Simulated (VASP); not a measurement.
Level of theory: HSE06 screened hybrid, VASP's PBE PAW potentials (set 64) (plane waves; VASP).

A VASP calculation is set up with these files.

### KPOINTS
```
Automatic mesh
0
Gamma
1 1 1
0 0 0
```

**INCAR**
```
ENCUT = 400   ! plane-wave cut-off (eV)
HFSCREEN = 0.2   ! 1/Angstrom
PREC = Normal
SYSTEM = Ga36N35O
NELECT = 290.0
LWAVE = F
LCHARG = F
ISMEAR = 0
NELMIN = 4
LASPH = T   ! aspherical one-centre terms
PRECFOCK = Fast
LHFCALC = T
AEXX = 0.25
ISYM = 0
LMAXMIX = 4
NELM = 50   ! most electronic steps
SIGMA = 0.05   ! width (eV)
ISIF = 0
EDIFF = 1E-5
ALGO = Normal   ! blocked Davidson
LREAL = Auto
GGA = PE
```

File POSCAR:
```
Ga36N35O
1
    4.8683178927    -8.4321738171     0.0000000000
    4.8683178927     8.4321738171     0.0000000000
    0.0000000000     0.0000000000    10.5562839806
Ga N O
36 35 1
Direct
  0.2211848226   0.1106624279   0.2497126641
  0.1108318210   0.2219969466   0.9999488460
  0.2214915021   0.1108480341   0.7506555666
  0.1100641372   0.2216423341   0.5011325252
  0.2212878319   0.4434259877   0.2496867349
  0.1112484292   0.5557352369   0.0001690826
  0.2215092893   0.4437899068   0.7507479345
  0.1109649918   0.5554994614   0.5003319987
  0.2221696949   0.7775997492   0.2503565427
  0.1112253028   0.8887380270   0.0000981116
  0.2221079861   0.7776201247   0.7504965944
  0.1109443064   0.8887712787   0.5003953345
  0.5559991754   0.1104998002   0.2497380760
  0.4441199166   0.2215248279   0.9996644525
  0.5556920680   0.1107366835   0.7507222051
  0.4405519900   0.2149016950   0.5022165229
  0.5556054636   0.4440739740   0.2427964822
  0.4441149778   0.5555860743   0.9996040411
  0.5554803352   0.4443106545   0.7511333209
  0.4406509261   0.5588471102   0.5021558526
  0.5559167926   0.7781301220   0.2496543783
  0.4441671670   0.8886498663   0.0001836678
  0.5557014164   0.7781326514   0.7507319282
  0.4442858370   0.8887410549   0.5002889302
  0.8885917045   0.1109008869   0.2502765563
  0.7778042335   0.2220970505   0.0000419754
  0.8885376716   0.1109810483   0.7506856440
  0.7778367220   0.2218081413   0.5010286003
  0.8893018105   0.4438809056   0.2497216074
  0.7784135699   0.5558293550   0.9996239950
  0.8890301514   0.4440523174   0.7506966391
  0.7846103730   0.5588974426   0.5021971123
  0.8891643472   0.7785978148   0.2497186728
  0.7777759380   0.8889274326   0.0000016736
  0.8889845024   0.7783070376   0.7506589287
  0.7777894232   0.8892705461   0.5009991829
  0.2223903906   0.1119908332   0.4381764701
  0.1106760915   0.2218186717   0.1883735832
  0.2222202622   0.1110207365   0.9386109922
  0.1107894528   0.2219905268   0.6889310624
  0.2224054713   0.4435900123   0.4381836401
  0.1113179401   0.5554816697   0.1886822156
  0.2221516904   0.4443371885   0.9386800151
  0.1110261569   0.5553514190   0.6884051911
  0.2220387898   0.7776831331   0.4386628410
  0.1111247912   0.8887101207   0.1885926446
  0.2221839715   0.7777142538   0.9385485699
  0.1110088359   0.8888302472   0.6884376358
  0.5559050926   0.1119603418   0.4381944927
  0.4442269013   0.2217540474   0.1893807402
  0.5554088884   0.1109285479   0.9387019852
  0.4446832484   0.2229636576   0.6882347676
  0.4442885302   0.5550876945   0.1893836567
  0.5556177476   0.4442788980   0.9390857949
  0.4447057139   0.5548836182   0.6882854283
  0.5558816462   0.7769806307   0.4381315807
  0.4443056208   0.8885216148   0.1886977697
  0.5553821693   0.7775401739   0.9387129910
  0.4443573411   0.8887479077   0.6883893712
  0.8885530104   0.1109275798   0.4385791146
  0.7777056100   0.2221191196   0.1884558958
  0.8887245242   0.1109801113   0.9386226716
  0.7775456734   0.2222077341   0.6888691605
  0.8876671594   0.4437632073   0.4381802099
  0.7779573411   0.5555503502   0.1893496208
  0.8889254148   0.4444766622   0.9386742931
  0.7768246253   0.5550955697   0.6882497472
  0.8876316406   0.7771619597   0.4381690641
  0.7776744897   0.8887845902   0.1884119258
  0.8889432936   0.7777120955   0.9386215967
  0.7775387327   0.8887638293   0.6888850558
  0.5553951125   0.4441212381   0.4371798236
```

POTCAR, in this order: Ga N O (PBE.64 set). Program: vasp_gam. Read from the step before: WAVECAR.

The resulting files:

### OSZICAR
```
       N       E                     dE             d eps       ncg     rms          rms(c)
DAV:   1    -0.521980770009E+03   -0.52198E+03   -0.22554E+01   364   0.125E+01    0.947E+00
DAV:   2    -0.522140050304E+03   -0.15928E+00   -0.70982E-01   432   0.142E+00    0.651E+00
DAV:   3    -0.522090390093E+03    0.49660E-01   -0.20387E-02   432   0.391E-01    0.379E+00
DAV:   4    -0.522070280389E+03    0.20110E-01   -0.17311E-02   416   0.243E-01    0.214E+00
DAV:   5    -0.522064128959E+03    0.61514E-02   -0.39269E-03   424   0.125E-01    0.119E+00
DAV:   6    -0.522061952991E+03    0.21760E-02   -0.13275E-03   424   0.844E-02    0.655E-01
DAV:   7    -0.522061210590E+03    0.74240E-03   -0.30381E-04   416   0.451E-02    0.365E-01
DAV:   8    -0.522060967415E+03    0.24317E-03   -0.14580E-04   416   0.301E-02    0.201E-01
DAV:   9    -0.522060893933E+03    0.73482E-04   -0.39156E-05   328   0.146E-02    0.111E-01
DAV:  10    -0.522060872221E+03    0.21712E-04   -0.14004E-05   224   0.976E-03    0.607E-02
DAV:  11    -0.522060868164E+03    0.40565E-05   -0.82731E-06   248   0.588E-03
   1 F= -.52206087E+03 E0= -.52206087E+03  d E =-.869199E-19
```

**OUTCAR**
```
------------------------ aborting loop because EDIFF is reached ----------------------------------------
  volume of cell :      866.68
      direct lattice vectors                 reciprocal lattice vectors
     4.868317893 -8.432173817  0.000000000     0.102704879 -0.059296690  0.000000000
     4.868317893  8.432173817  0.000000000     0.102704879  0.059296690  0.000000000
     0.000000000  0.000000000 10.556283981     0.000000000  0.000000000  0.094730305
  FREE ENERGIE OF THE ION-ELECTRON SYSTEM (eV)
  ---------------------------------------------------
  free  energy   TOTEN  =      -522.0608681645 eV

  energy  without entropy=     -522.0608681645  energy(sigma->0) =     -522.06086816

  exchange ACFDT corr.  =         0.00000000  see jH, gK, PRB 81, 115126
```
(Selected blocks of OUTCAR.)

**OUTCAR**
```
 val. band max:        4.1954618296   @ k =   0.0000   0.0000   0.0000

 cond. band min:       6.4913874473   @ k =   0.0000   0.0000   0.0000


 Fermi energy:         4.5129567229

 k-point     1 :       0.0000    0.0000    0.0000
  band No.  band energies     occupation
      1     -18.6254      2.00000
      2     -15.1649      2.00000
      3     -14.3160      2.00000
      4     -14.2550      2.00000
      5     -13.9166      2.00000
      6     -13.9159      2.00000
      7     -13.8651      2.00000
      8     -13.8637      2.00000
      9     -13.8313      2.00000
     10     -13.7047      2.00000
     11     -13.2243      2.00000
     12     -13.2131      2.00000
     13     -13.2124      2.00000
     14     -13.1994      2.00000
     15     -13.1991      2.00000
     16     -13.1831      2.00000
     17     -13.1822      2.00000
     18     -13.1335      2.00000
     19     -13.1318      2.00000
     20     -13.1269      2.00000
     21     -13.1239      2.00000
     22     -12.9678      2.00000
     23     -12.7436      2.00000
     24     -12.4996      2.00000
     25     -12.4329      2.00000
     26     -12.4321      2.00000
     27     -12.3852      2.00000
     28     -12.3844      2.00000
     29     -12.3592      2.00000
     30     -12.3572      2.00000
     31     -12.3321      2.00000
     32     -12.2903      2.00000
     33     -12.2901      2.00000
     34     -12.2576      2.00000
     35     -12.2564      2.00000
     36     -12.2242      2.00000
     37      -5.4913      2.00000
     38      -4.7915      2.00000
     39      -4.7878      2.00000
     40      -4.7579      2.00000
     41      -4.5640      2.00000
     42      -4.5136      2.00000
     43      -4.4208      2.00000
     44      -4.4206      2.00000
     45      -4.3136      2.00000
     46      -4.3127      2.00000
     47      -4.3033      2.00000
     48      -4.2051      2.00000
     49      -4.1349      2.00000
     50      -4.1345      2.00000
     51      -4.1008      2.00000
...
```

The cell is charged, with a uniform compensating background. The supercell is sampled at Γ alone, which is coarse: total energies, pressure and levels can be off, energies of defects by several tenths of an eV.

The cell is a supercell with a defect, built from GaN (wurtzite): O_N, charge -1. The "val. band max" printed here is only the highest filled level (4.20 eV). It holds the donor's two electrons and lies far above the next filled level (1.75 eV), so the distance to the lowest empty level is not the band gap of GaN. The cell's shape comes from a PBE relaxation. The run is not spin-polarised, so no state with unpaired spins was tried.
